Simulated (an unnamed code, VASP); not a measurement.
# Cross-check of AgPt2 (Pt-Ag-Pt stack, (111) layers) between VASP and the unnamed code

Aim: how closely do two programs agree when they are given the same cell, functional and k mesh? The cell is taken from a series of runs on this material, whose earlier steps may have relaxed, scaled, displaced or heated it; both programs get it as it stands.

Program: the unnamed code. Level of theory: plane waves, with VASP 6.6.1 beside it; LDA. Results are calculated unless marked as measured.

### Step 1. The starting structure

The cell holds 3 atoms: 2 Pt and 1 Ag. Cell: a = 2.663 Å, b = 2.663 Å, c = 33.245 Å, α = 90.0°, β = 90.0°, γ = 120.0°. It derives from AgPt2. Vacuum lies along c.

As a file:

```
Pt Ag
1.0
     2.66342    0.00000    0.00000
    -1.33171    2.30659    0.00000
     0.00000    0.00000   33.24545
Pt Ag
2 1
Cartesian
  2.6634 0.0000 5.4802
  1.3317 0.7689 10.2425
  0.0000 1.5377 7.8614
```

### Step 2. VASP: zone-centre phonons, LDA

Second derivatives magnify differences that forces hide, and they need a tight electronic threshold.

Lines of VASP's logs that name or quote its potential files are left out.

Input file INCAR:

```
SYSTEM = AgPt2
PREC = Accurate
ENCUT = 500
EDIFF = 1E-08
NELM = 120
ISMEAR = 1
SIGMA = 0.2
LREAL = .FALSE.
ALGO = Normal
GGA = PW92
NBANDS = 21
LASPH = .TRUE.
LORBIT = 11
LWAVE = .FALSE.
LCHARG = .FALSE.
ISIF = 2
IBRION = 8
GGA_COMPAT = .FALSE.
NELMDL = -8
KPAR = 2
```

Input file POSCAR:

```
AgPt2
1.0
    2.6634166174     -0.0000026585      0.0000000000
   -1.3317060064      2.3065877808      0.0000000000
    0.0000000000      0.0000000000     33.2454533171
Pt Ag
2 1
Direct
    1.0000000000      0.0000000000      0.1648407361
    0.6666666666      0.3333333334      0.3080879935
    0.3333333333      0.6666666667      0.2364643648
```

Input file KPOINTS:

```
Automatic mesh
0
Gamma
8 8 1
0 0 0
```

PAW data sets: Pt and Ag (LDA family, release 64).

The run is started by

```
$ mpirun -np 2 vasp_std
```

Numbers of over 12 decimals in the logs are rounded to 6 here.

The program printed:

```text
[banner, memory and clock lines left out]
running    2 mpi-ranks, on    1 nodes
 distrk:  each k-point on    1 cores,    2 groups
 distr:  one band on    1 cores,    1 groups

 POSCAR found type information on POSCAR PtAg
 POSCAR found :  2 types and       3 ions
|                                                                             |
|               ----> ADVICE to this user running VASP <----                  |
|                                                                             |
|     You enforced a specific xc type in the INCAR file but a different       |
|     [... a line on the potential file left out ...]
|     I HOPE YOU KNOW WHAT YOU ARE DOING!                                     |
|                                                                             |

 LDA part: xc-table for (Slater(with rela. corr.)+PW92), standard interpolation
 POSCAR, INCAR and KPOINTS ok, starting setup
 FFT: planning ... GRIDC
 FFT: planning ... GRID_SOFT
 FFT: planning ... GRID
 WAVECAR not read
 entering main loop
       N       E                     dE             d eps       ncg     rms          rms(c)
DAV:   1     0.209166271119E+03    0.20917E+03   -0.11975E+04   420   0.111E+03
DAV:   2    -0.840187497503E+01   -0.21757E+03   -0.20634E+03   599   0.237E+02
DAV:   3    -0.187075405321E+02   -0.10306E+02   -0.99052E+01   508   0.548E+01
DAV:   4    -0.189181681571E+02   -0.21063E+00   -0.20896E+00   542   0.750E+00
DAV:   5    -0.189222927193E+02   -0.41246E-02   -0.41220E-02   551   0.971E-01
DAV:   6    -0.189224187693E+02   -0.12605E-03   -0.12605E-03   595   0.152E-01
DAV:   7    -0.189224248278E+02   -0.60585E-05   -0.60583E-05   566   0.249E-02
DAV:   8    -0.189224250040E+02   -0.17620E-06   -0.17643E-06   534   0.466E-03    0.174E+01
DAV:   9    -0.178101359329E+02    0.11123E+01   -0.25934E+00   470   0.135E+01    0.944E+00
DAV:  10    -0.176791897500E+02    0.13095E+00   -0.26720E-01   465   0.520E+00    0.290E+00
DAV:  11    -0.176695907048E+02    0.95990E-02   -0.52248E-02   465   0.255E+00    0.577E-01
DAV:  12    -0.176685339846E+02    0.10567E-02   -0.22083E-03   521   0.605E-01    0.175E-01
DAV:  13    -0.176683612658E+02    0.17272E-03   -0.77641E-04   478   0.193E-01    0.619E-02
DAV:  14    -0.176683635268E+02   -0.22610E-05   -0.29702E-05   515   0.421E-02    0.154E-02
[...]
DAV:  21    -0.176683821341E+02   -0.91050E-06   -0.14447E-08   330   0.295E-04    0.198E-04
DAV:  22    -0.176683830627E+02   -0.92857E-06   -0.39588E-08   329   0.464E-04    0.893E-05
DAV:  23    -0.176683833003E+02   -0.23767E-06   -0.40686E-09   324   0.166E-04    0.418E-05
DAV:  24    -0.176683835277E+02   -0.22738E-06   -0.32064E-09   291   0.154E-04    0.376E-05
DAV:  25    -0.176683836443E+02   -0.11661E-06   -0.17187E-09   316   0.973E-05    0.176E-05
DAV:  26    -0.176683836877E+02   -0.43387E-07   -0.30900E-10   308   0.482E-05    0.132E-05
DAV:  27    -0.176683837194E+02   -0.31657E-07   -0.29913E-10   303   0.432E-05    0.462E-06
DAV:  28    -0.176683837290E+02   -0.96111E-08   -0.25093E-11   275   0.234E-05
   1 F= -.17668384E+02 E0= -.17673123E+02  d E =0.142170E-01
 Linear response reoptimize wavefunctions to high precision
DAV:   1    -0.176683837314E+02   -0.24679E-08    0.11560E-11   265   0.133E-05
DAV:   2    -0.176683837315E+02   -0.18190E-10    0.16665E-11   295   0.485E-06
 Linear response DOF=           4
 Linear response progress:
  Degree of freedom:   1/  4
       N       E                     dE             d eps       ncg     rms          rms(c)
RMM:   1    -0.221091048634E+00   -0.22109E+00   -0.21088E-01  2305   0.304E+00
RMM:   2    -0.221027975255E+00    0.63073E-04   -0.31996E-03  2160   0.381E-01    0.117E-01
RMM:   3    -0.220229680190E+00    0.79830E-03   -0.21456E-04  2191   0.945E-02    0.661E-02
RMM:   4    -0.219574543416E+00    0.65514E-03   -0.42855E-04  2256   0.108E-01    0.131E-02
RMM:   5    -0.219574905489E+00   -0.36207E-06   -0.72457E-06  2260   0.195E-02    0.106E-02
RMM:   6    -0.219512729288E+00    0.62176E-04   -0.85703E-06  2310   0.163E-02    0.201E-03
RMM:   7    -0.219513289577E+00   -0.56029E-06   -0.20518E-07  2359   0.304E-03    0.142E-03
RMM:   8    -0.219514538868E+00   -0.12493E-05   -0.28079E-08  2354   0.941E-04    0.627E-04
RMM:   9    -0.219517752794E+00   -0.32139E-05   -0.93572E-08  2353   0.132E-03    0.239E-04
RMM:  10    -0.219517047626E+00    0.70517E-06   -0.50476E-08  2330   0.320E-04    0.119E-04
RMM:  11    -0.219516547164E+00    0.50046E-06   -0.32018E-08  2347   0.151E-04    0.343E-05
RMM:  12    -0.219516367481E+00    0.17968E-06    0.14974E-08  2469   0.557E-05    0.743E-06
RMM:  13    -0.219516317266E+00    0.50216E-07    0.34064E-09  2415   0.175E-05    0.125E-06
RMM:  14    -0.219516314697E+00    0.25683E-08   -0.19024E-09  2389   0.808E-06    0.194E-06
 first order change of Fermi-energy   0.37257E-03
 force on displaced ion       1 direction 1 :  -0.472   0.000   0.000
 Linear response progress:
  Degree of freedom:   2/  4
       N       E                     dE             d eps       ncg     rms          rms(c)
RMM:   1    -0.344557700328E+00   -0.34456E+00   -0.25850E-01   688   0.329E+00
RMM:   2    -0.342751465760E+00    0.18062E-02   -0.47882E-03   641   0.451E-01    0.272E-01
RMM:   3    -0.342441725730E+00    0.30974E-03   -0.93791E-04   642   0.175E-01    0.186E-01
RMM:   4    -0.343537020018E+00   -0.10953E-02   -0.14209E-03   710   0.208E-01    0.210E-01
RMM:   5    -0.342988431115E+00    0.54859E-03   -0.72709E-04   705   0.142E-01    0.440E-02
RMM:   6    -0.342895381842E+00    0.93049E-04   -0.33158E-05   655   0.325E-02    0.115E-02
RMM:   7    -0.342798443821E+00    0.96938E-04   -0.20837E-06   689   0.948E-03    0.481E-03
RMM:   8    -0.342778402310E+00    0.20042E-04   -0.43056E-07   695   0.406E-03    0.120E-03
RMM:   9    -0.342770286927E+00    0.81154E-05   -0.36600E-08   699   0.103E-03    0.214E-04
RMM:  10    -0.342769477647E+00    0.80928E-06    0.41970E-09   689   0.318E-04    0.106E-04
RMM:  11    -0.342768953193E+00    0.52445E-06   -0.32128E-09   715   0.132E-04    0.245E-05
RMM:  12    -0.342768843610E+00    0.10958E-06   -0.11352E-09   716   0.481E-05    0.116E-05
RMM:  13    -0.342768898377E+00   -0.54767E-07   -0.14172E-09   726   0.462E-05    0.946E-06
RMM:  14    -0.342768958786E+00   -0.60409E-07    0.28609E-09   738   0.460E-05    0.477E-06
RMM:  15    -0.342768945812E+00    0.12974E-07   -0.44469E-09   719   0.340E-05    0.290E-06
RMM:  16    -0.342768978454E+00   -0.32642E-07   -0.13774E-08   627   0.103E-05    0.125E-06
RMM:  17    -0.342768995132E+00   -0.16678E-07   -0.26648E-11   652   0.117E-05    0.117E-06
RMM:  18    -0.342768988964E+00    0.61679E-08   -0.13429E-09   589   0.757E-06    0.528E-07
 first order change of Fermi-energy  -0.19786E+00
 force on displaced ion       1 direction 3 :   0.000  -0.000  -5.841
 Linear response progress:
  Degree of freedom:   3/  4
       N       E                     dE             d eps       ncg     rms          rms(c)
RMM:   1    -0.284087601577E+00   -0.28409E+00   -0.19871E-01  1469   0.324E+00
RMM:   2    -0.281048086995E+00    0.30395E-02   -0.15237E-03  1324   0.296E-01    0.722E-02
RMM:   3    -0.280643318623E+00    0.40477E-03   -0.16614E-04  1343   0.719E-02    0.373E-02
RMM:   4    -0.280347386078E+00    0.29593E-03   -0.20433E-04  1356   0.773E-02    0.653E-03
RMM:   5    -0.280287733980E+00    0.59652E-04   -0.27083E-06  1402   0.112E-02    0.181E-03
RMM:   6    -0.280267310854E+00    0.20423E-04   -0.50974E-07  1400   0.377E-03    0.278E-04
RMM:   7    -0.280263932007E+00    0.33788E-05   -0.93221E-09  1428   0.608E-04    0.888E-05
RMM:   8    -0.280263067125E+00    0.86488E-06   -0.65542E-09  1443   0.959E-05    0.369E-05
RMM:   9    -0.280262523294E+00    0.54383E-06    0.23103E-09  1449   0.490E-05    0.790E-06
RMM:  10    -0.280262532629E+00   -0.93352E-08    0.35429E-09  1451   0.159E-05    0.147E-06
 first order change of Fermi-energy  -0.44235E-03
 force on displaced ion       3 direction 1 :  -0.955   0.000   0.000
 Linear response progress:
  Degree of freedom:   4/  4
       N       E                     dE             d eps       ncg     rms          rms(c)
RMM:   1    -0.359763968639E+00   -0.35976E+00   -0.21104E-01   746   0.348E+00
RMM:   2    -0.353057780017E+00    0.67062E-02   -0.21803E-03   637   0.350E-01    0.165E-01
RMM:   3    -0.353032590990E+00    0.25189E-04   -0.38416E-04   678   0.985E-02    0.164E-01
RMM:   4    -0.352885096341E+00    0.14749E-03   -0.16672E-04   686   0.708E-02    0.747E-02
RMM:   5    -0.352900394400E+00   -0.15298E-04   -0.10135E-04   661   0.543E-02    0.184E-02
RMM:   6    -0.352915495832E+00   -0.15101E-04   -0.12103E-05   682   0.216E-02    0.396E-03
RMM:   7    -0.352904442096E+00    0.11054E-04   -0.63863E-07   676   0.456E-03    0.215E-03
RMM:   8    -0.352896737376E+00    0.77047E-05   -0.10173E-07   691   0.193E-03    0.150E-04
RMM:   9    -0.352896091770E+00    0.64561E-06   -0.47793E-09   704   0.339E-04    0.725E-05
RMM:  10    -0.352895619373E+00    0.47240E-06   -0.25414E-10   698   0.113E-04    0.452E-05
RMM:  11    -0.352895336309E+00    0.28306E-06   -0.37134E-09   717   0.724E-05    0.248E-05
RMM:  12    -0.352895377829E+00   -0.41520E-07   -0.37665E-09   720   0.438E-05    0.179E-05
RMM:  13    -0.352895436212E+00   -0.58383E-07   -0.12903E-08   771   0.182E-04    0.152E-05
RMM:  14    -0.352895446819E+00   -0.10607E-07   -0.52492E-09   708   0.224E-05    0.457E-06
RMM:  15    -0.352895428371E+00    0.18448E-07   -0.91635E-09   667   0.106E-05    0.727E-07
RMM:  16    -0.352895428556E+00   -0.18522E-09   -0.71856E-09   552   0.720E-06    0.616E-07
 first order change of Fermi-energy   0.41490E-03
 force on displaced ion       3 direction 3 :  -0.000  -0.000 -10.980
 Linear response finished
```

Hardware: 2 MPI ranks of Intel Xeon Platinum 8259CL at 2.50GHz (Skylake/Cascade Lake), shared host.

OUTCAR, selected parts (step 2):

```text
ion  position               nearest neighbor table
   1  0.000  0.000  0.165-   3 2.83   3 2.83   3 2.83
   2  0.667  0.333  0.308-   3 2.83   3 2.83   3 2.83
   3  0.333  0.667  0.236-   1 2.83   2 2.83   2 2.83   1 2.83   2 2.83   1 2.83

  LATTYP: Found a hexagonal cell.
 ALAT       =     2.6634166174
 C/A-ratio  =    12.4822579764

 Subroutine GETGRP returns: Found 12 space group operations
 (whereof  6 operations were pure point group operations)

The static configuration has the point symmetry C_3v.
 The point group associated with its full space group is D_3d.

 Found     10 irreducible k-points:

   k-points           NKPTS =     10   k-points in BZ     NKDIM =     10   number of bands    NBANDS=     21

   dimension x,y,z NGX =    20 NGY =   20 NGZ =  250
   dimension x,y,z NGXF=    40 NGYF=   40 NGZF=  500

   ENCUT  =  500.0 eV  36.75 Ry    6.06 a.u.   4.86  4.86 60.61*2*pi/ulx,y,z

   NELECT =      31.0000    total number of electrons

 k-points in reciprocal lattice and weights: Automatic mesh
   0.00000000  0.00000000  0.00000000       0.016
   0.12500000  0.00000000  0.00000000       0.094
   0.25000000  0.00000000  0.00000000       0.094
   0.37500000 -0.00000000  0.00000000       0.094
   0.50000000  0.00000000  0.00000000       0.047
   0.12500000  0.12500000  0.00000000       0.094
   0.25000000  0.12500000  0.00000000       0.188
   0.37500000  0.12500000  0.00000000       0.188
   0.25000000  0.25000000  0.00000000       0.094
   0.37500000  0.25000000  0.00000000       0.094

 average (electrostatic) potential at core
       1 -76.2440       2 -76.2439       3 -81.4697

  Total       -0.4545496     -0.4545496      0.3275282      0.0000000      0.0000000     -0.0000000
  in kB       -3.5657487     -3.5657487      2.5693196      0.0000000      0.0000000     -0.0000000
  external PRESSURE =      -1.5207259 kB  Pullay stress =       0.0000000 kB

  energy-cutoff  :      500.00
  volume of cell :      204.24
      direct lattice vectors                 reciprocal lattice vectors
     2.663416617 -0.000002659  0.000000000     0.375457812  0.216770169  0.000000000
    -1.331706006  2.306587781  0.000000000     0.000000433  0.433541088  0.000000000
     0.000000000  0.000000000 33.245453317     0.000000000  0.000000000  0.030079301

 POSITION                                       TOTAL-FORCE (eV/Angst)
 -----------------------------------------------------------------------------------
      0.00000      0.00000      5.48020         0.000000      0.000000     -0.074774
      1.33171      0.76886     10.24253        -0.000000      0.000000      0.074774
      0.00000      1.53772      7.86137         0.000000      0.000000     -0.000000
 -----------------------------------------------------------------------------------
    total drift:                                0.000000     -0.000000      0.000122

 Eigenvectors and eigenvalues of the dynamical matrix
 ----------------------------------------------------

   1 f  =    5.635049 THz    35.406055 2PiTHz  187.964990 cm-1    23.304678 meV
             X         Y         Z           dx          dy          dz
      0.000000  0.000000  5.480205     0.000000    0.000000   -0.329024
      1.331709  0.768861 10.242525     0.000000    0.000000   -0.329024
      0.000002  1.537724  7.861365    -0.000000   -0.000000    0.885148

   2 f  =    2.785824 THz    17.503851 2PiTHz   92.925098 cm-1    11.521239 meV
             X         Y         Z           dx          dy          dz
      0.000000  0.000000  5.480205    -0.000000   -0.000000   -0.707107
      1.331709  0.768861 10.242525    -0.000000   -0.000000    0.707107
      0.000002  1.537724  7.861365     0.000000    0.000000    0.000000

   3 f  =    1.663560 THz    10.452453 2PiTHz   55.490375 cm-1     6.879927 meV
             X         Y         Z           dx          dy          dz
      0.000000  0.000000  5.480205    -0.152451    0.292852   -0.000000
      1.331709  0.768861 10.242525    -0.152451    0.292852   -0.000000
      0.000002  1.537724  7.861365     0.408330   -0.784384   -0.000000

   4 f  =    1.663560 THz    10.452453 2PiTHz   55.490375 cm-1     6.879927 meV
             X         Y         Z           dx          dy          dz
      0.000000  0.000000  5.480205    -0.292852   -0.152451    0.000000
      1.331709  0.768861 10.242525    -0.292852   -0.152451    0.000000
      0.000002  1.537724  7.861365     0.784384    0.408330    0.000000

   5 f  =    0.761726 THz     4.786068 2PiTHz   25.408459 cm-1     3.150246 meV
             X         Y         Z           dx          dy          dz
      0.000000  0.000000  5.480205     0.326508   -0.627210    0.000000
      1.331709  0.768861 10.242525    -0.326508    0.627210   -0.000000
      0.000002  1.537724  7.861365    -0.000000    0.000000    0.000000

   6 f  =    0.761726 THz     4.786068 2PiTHz   25.408459 cm-1     3.150246 meV
             X         Y         Z           dx          dy          dz
      0.000000  0.000000  5.480205    -0.627210   -0.326508    0.000000
      1.331709  0.768861 10.242525     0.627210    0.326508   -0.000000
      0.000002  1.537724  7.861365    -0.000000    0.000000    0.000000

   7 f/i=    0.000528 THz     0.003316 2PiTHz    0.017606 cm-1     0.002183 meV
             X         Y         Z           dx          dy          dz
      0.000000  0.000000  5.480205    -0.000000    0.000000    0.625894
      1.331709  0.768861 10.242525    -0.000000    0.000000    0.625894
      0.000002  1.537724  7.861365    -0.000000    0.000000    0.465310

   8 f/i=    0.002858 THz     0.017959 2PiTHz    0.095343 cm-1     0.011821 meV
             X         Y         Z           dx          dy          dz
      0.000000  0.000000  5.480205     0.624381    0.033828   -0.000000
      1.331709  0.768861 10.242525     0.624381    0.033828   -0.000000
      0.000002  1.537724  7.861365     0.466229    0.025260   -0.000000

   9 f/i=    0.002858 THz     0.017959 2PiTHz    0.095343 cm-1     0.011821 meV
             X         Y         Z           dx          dy          dz
      0.000000  0.000000  5.480205    -0.033828    0.624381   -0.000000
      1.331709  0.768861 10.242525    -0.033828    0.624381   -0.000000
      0.000002  1.537724  7.861365    -0.025260    0.466229   -0.000000

 ELASTIC MODULI CONTR FROM IONIC RELAXATION (kBar)
 Direction    XX          YY          ZZ          XY          YZ          ZX
 --------------------------------------------------------------------------------
 XX         -64.8564    -59.4908   -184.1850      0.0000      9.9076     -0.0000
 YY         -59.4908    -64.8564   -184.1850      0.0000     -9.9076      0.0000
 ZZ        -184.1850   -184.1850   -545.6354      0.0000      0.0000      0.0000
 XY           0.0000      0.0000      0.0000     -2.6828     -0.0000     -7.9961
 YZ           9.9076     -9.9076      0.0000     -0.0000    -36.5888     -0.0000
 ZX          -0.0000      0.0000      0.0000     -7.9961     -0.0000    -23.8322
 --------------------------------------------------------------------------------
```

This run has no spin polarisation. Its electron count is odd, so without a moment it is a metal by construction.

(Continued in part 2 of 2.)

[Lines on the potential files, build, host, timing and source positions are cut from VASP's logs without a mark.]

[Logs are printed without paths, hosts, clocks, repeated set-up lines and the standing remarks that a program may print on its own settings, such as how far it seeks lower states.]

[Hosts, paths, dates, database ids (printed as entryN), source tags and the programs' standing remarks are cut or masked in the printed files.]

[VASP runs that did not converge can be left out without a line of their own.]
